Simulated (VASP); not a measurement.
```
CELL_PARAMETERS angstrom
      2.95000     0.00000     0.00000
      0.00000     2.95000     0.00000
      0.00000     0.00000     2.95000
ATOMIC_POSITIONS crystal
  Zn 0.50123 0.49439 0.51075
  Cu 0.99877 0.00562 0.98925
```

These are PBE GGA, VASP's PBE PAW potentials (set 64) (plane waves; VASP) values and carry that method's errors. Settings: 300 eV cut-off, 8×8×8 Γ-centred mesh shifted by (0.5, 0.5, 0.5), Fermi-Dirac smearing of 0.050 eV, potentials Zn Cu.

At this cut-off the stress carries a Pulay error, which pulls relaxed volumes low.

Question: Which forces act on the atoms, in eV/Å?

Answer: 
```json
[
 {"atom": "Zn1", "Fx": "-0.034", "Fy": "0.157", "Fz": "-0.297"},
 {"atom": "Cu2", "Fx": "0.034", "Fy": "-0.157", "Fz": "0.297"}
]
```

Question: Give the stress tensor in GPa (positive for a compressed cell).

Answer: 
```
 0.98  -0.03   0.05
-0.03   0.91  -0.24
 0.05  -0.24   0.72
```
The pressure is its mean diagonal, 0.87 GPa.

The structure is a typed CuZn crystal. The cell was not relaxed at this level, atoms are displaced from their ideal sites. The electron count is odd and the run is not spin-polarised, which forces a metal.
